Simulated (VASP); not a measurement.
OSZICAR of a VASP run on SrBrF (space group P4/nmm):

### OSZICAR
```
       N       E                     dE             d eps       ncg     rms          rms(c)
DAV:   1     0.224825173785E+03    0.22483E+03   -0.19591E+04  5040   0.535E+02
DAV:   2    -0.797638695715E+02   -0.30459E+03   -0.28930E+03  5984   0.170E+02
DAV:   3    -0.983157811361E+02   -0.18552E+02   -0.17953E+02  8064   0.319E+01
DAV:   4    -0.988288068785E+02   -0.51303E+00   -0.50951E+00  6328   0.444E+00
DAV:   5    -0.988370131238E+02   -0.82062E-02   -0.82056E-02  6144   0.627E-01    0.183E+01
DAV:   6    -0.892502213124E+02    0.95868E+01   -0.22893E+00  8432   0.483E+00    0.126E+01
DAV:   7    -0.819945062736E+02    0.72557E+01   -0.95851E-01  6200   0.414E+00    0.361E+00
DAV:   8    -0.876456527468E+02   -0.56511E+01   -0.85341E-01  6628   0.345E+00    0.269E+00
DAV:   9    -0.830459218407E+02    0.45997E+01   -0.58327E-01  5176   0.270E+00    0.123E+00
DAV:  10    -0.827777723808E+02    0.26815E+00   -0.24662E-01  5432   0.180E+00    0.630E-01
DAV:  11    -0.830221507518E+02   -0.24438E+00   -0.15039E-01  5188   0.139E+00    0.561E-01
DAV:  12    -0.832219941749E+02   -0.19984E+00   -0.39847E-02  5340   0.712E-01    0.349E-01
DAV:  13    -0.832409536128E+02   -0.18959E-01   -0.20073E-02  5208   0.543E-01    0.151E-01
DAV:  14    -0.832556364895E+02   -0.14683E-01   -0.54751E-03  5240   0.269E-01    0.464E-02
DAV:  15    -0.832586346616E+02   -0.29982E-02   -0.17628E-03  5592   0.158E-01    0.563E-02
DAV:  16    -0.832589084147E+02   -0.27375E-03   -0.16334E-04  5544   0.444E-02    0.384E-02
DAV:  17    -0.832589792346E+02   -0.70820E-04   -0.30904E-05  5776   0.211E-02    0.236E-02
DAV:  18    -0.832590268791E+02   -0.47645E-04   -0.13573E-05  5404   0.132E-02    0.213E-02
DAV:  19    -0.832590710041E+02   -0.44125E-04   -0.69928E-06  5640   0.112E-02    0.129E-02
DAV:  20    -0.832590905952E+02   -0.19591E-04   -0.53912E-06  5560   0.931E-03    0.375E-03
DAV:  21    -0.832590910445E+02   -0.44933E-06   -0.23063E-06  5664   0.588E-03    0.166E-03
DAV:  22    -0.832590927787E+02   -0.17342E-05   -0.72224E-07  5288   0.304E-03    0.142E-03
DAV:  23    -0.832590928648E+02   -0.86160E-07   -0.84801E-08  5256   0.112E-03
   1 F= -.83259093E+02 E0= -.83259093E+02  d E =-.240198E-22
 imaginary and real dielectric function
```

**Question.** Which electronic solver shows in the log?

**Answer.** It is blocked Davidson (ALGO = Normal, or the opening steps of other solvers). The INCAR had ALGO = Normal.

**Question.** Can the final energy be trusted as converged?

**Answer.** The run converged. It stopped with EDIFF = 1E-7, NELM = 100 (r2SCAN meta-GGA, plane waves, VASP's PBE PAW potentials (set 64)).

The structure comes from a computed database's SrBrF entry (P4/nmm); how it stands against other phases isn't given here. It was relaxed first.
